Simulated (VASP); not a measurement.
Input:

```xyz
3
Lattice="0.0000 3.0279 2.9825 3.0279 0.0000 2.9825 3.0279 3.0279 0.0000" Properties=species:S:1:pos:R:3 pbc="T T T"
Al     1.5140     1.5140     1.4912
Al     4.5419     4.5419     4.4737
Au     0.0000     0.0000     0.0000
```

These are PBE GGA, VASP's PBE PAW potentials (set 64) (plane waves; VASP) values and carry that method's errors. Numerical set-up: 480 eV cut-off, 8×8×8 Γ-centred mesh, first-order Methfessel-Paxton smearing of 0.10 eV, potentials Al Au.

Task: Give the stress tensor in GPa (positive for a compressed cell).

Result: 
```
1.50  0.00  0.00
0.00  1.50  0.00
0.00  0.00  1.69
```
The pressure is its mean diagonal, 1.56 GPa.

The compound is AuAl2 in the fluorite structure. This cell was strained or had an atom moved on purpose. The electron count is odd and the run is not spin-polarised, which forces a metal.
